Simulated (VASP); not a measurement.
Data:

```yaml
crystal:
  lattice:
    - [0.00000, 1.87297, 1.87297]
    - [1.87297, 0.00000, 1.87297]
    - [1.87297, 1.87297, 0.00000]
  atoms:
    - { symbol: Ru, position: [0.00000, 0.00000, 0.00000] }
```

Level of theory: LDA (Ceperley-Alder, Perdew-Zunger), VASP's LDA PAW potentials (set 64) (plane waves; VASP 6.6.1). Numerical set-up: 400 eV cut-off, Gaussian smearing of 0.050 eV, potentials Ru_pv.

### Question
Predict the band gap (along the path) with the smallest direct gap where there is one.

### Answer

```json
{
 "band gap (along the path)": "none (metal, semimetal or under 0.01 eV)"
}
```

Total energies compare only between runs with the same potentials, cut-off and functional.

The structure comes from a computed database's Ru entry (Fm-3m); how it stands against other phases isn't given here. It was relaxed first.
